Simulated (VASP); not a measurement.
Data:

```yaml
crystal:
  lattice:
    - [0.00000, 2.08831, 2.08831]
    - [2.08831, 0.00000, 2.08831]
    - [7.55581, 7.55581, 0.79745]
  atoms:
    - { symbol: Pt, position: [0.00000, 0.00000, 0.00000] }
    - { symbol: Al, position: [0.01838, 0.01838, 0.23622] }
    - { symbol: Al, position: [0.00000, 0.00000, 0.50000] }
    - { symbol: Al, position: [0.98162, 0.98162, 0.76378] }
```

Level of theory: PBEsol GGA, VASP's PBE PAW potentials (set 64) (plane waves; VASP). Run with 400 eV cut-off, 14×14×4 Γ-centred mesh, tetrahedra with Blöchl corrections, potentials Pt Al.

Unless said otherwise, spin-orbit coupling is left out, though it shifts the bands of the heavy elements here.

### Question
Tabulate the total density of states (states/eV per cell) against energy (eV; zero at the valence-band maximum or, without a gap, the Fermi level).

### Answer

```
E (eV) | DOS (states/eV)
    -9.92 | ### 0.46
    -9.81 | ### 0.49
    -9.57 | #### 0.54
    -9.46 | #### 0.57
    -9.23 | #### 0.64
    -9.11 | #### 0.66
    -8.88 | #### 0.68
    -8.76 | ##### 0.71
    -8.53 | ##### 0.73
    -8.41 | ##### 0.79
    -8.18 | ###### 0.86
    -8.06 | ###### 0.89
    -7.95 | ###### 0.94
    -7.72 | ####### 1.04
    -7.60 | ####### 1.11
    -7.37 | ######## 1.27
    -7.25 | ######### 1.41
    -7.02 | ############# 1.97
    -6.90 | ############ 1.83
    -6.67 | ############ 1.80
    -6.55 | ############# 1.96
    -6.32 | ########## 1.54
    -6.21 | ########## 1.58
    -6.09 | ########### 1.70
    -5.86 | ############ 1.89
    -5.74 | ############ 1.81
    -5.51 | ############### 2.23
    -5.39 | ################ 2.46
    -5.16 | ##################### 3.25
    -5.04 | ###################### 3.39
    -4.81 | #################### 3.03
    -4.70 | ######### 1.42
    -4.46 | ########################## 3.91
    -4.35 | ########################## 4.02
    -4.23 | #################### 3.11
    -4.00 | ############################# 4.48
    -3.88 | ########################### 4.05
    -3.65 | #################### 2.98
    -3.53 | ################# 2.55
    -3.30 | ##################### 3.24
    -3.19 | ############################## 4.55
    -2.95 | ########## 1.47
    -2.84 | ################## 2.79
    -2.60 | ############# 1.96
    -2.49 | ########### 1.66
    -2.26 | ############ 1.88
    -2.14 | ############## 2.19
    -2.02 | ############### 2.29
    -1.79 | ########### 1.60
    -1.68 | ######### 1.41
    -1.44 | ############# 2.05
    -1.33 | ############ 1.80
    -1.09 | ############# 2.02
    -0.98 | ############# 1.91
    -0.75 | ########## 1.51
    -0.63 | ######### 1.31
    -0.40 | ########## 1.51
    -0.28 | ############ 1.82
    -0.17 | ######### 1.42
     0.07 | ###### 0.84
     0.18 | ####### 1.12
     0.42 | ####### 1.10
     0.53 | ####### 1.11
     0.77 | ########## 1.52
     0.88 | ########### 1.73
     1.11 | ############# 1.94
     1.23 | ############ 1.85
     1.46 | ########## 1.49
     1.58 | ######### 1.34
     1.69 | ########## 1.47
     1.93 | ############ 1.89
     2.04 | ############ 1.83
     2.27 | ########### 1.62
     2.39 | ########### 1.62
     2.62 | ######### 1.36
     2.74 | ######## 1.28
     2.97 | ####### 1.11
     3.09 | ####### 1.08
     3.32 | ####### 1.03
     3.44 | ####### 0.99
```
Within 2 eV below the Fermi level the largest weight inside VASP's projection spheres is Pt d, then Al p.

The structure was generated: Al3Pt was put into an ordered model structure (R-3m), which need not be its known phase. It was relaxed first. The electron count is odd and the run is not spin-polarised, which forces a metal.
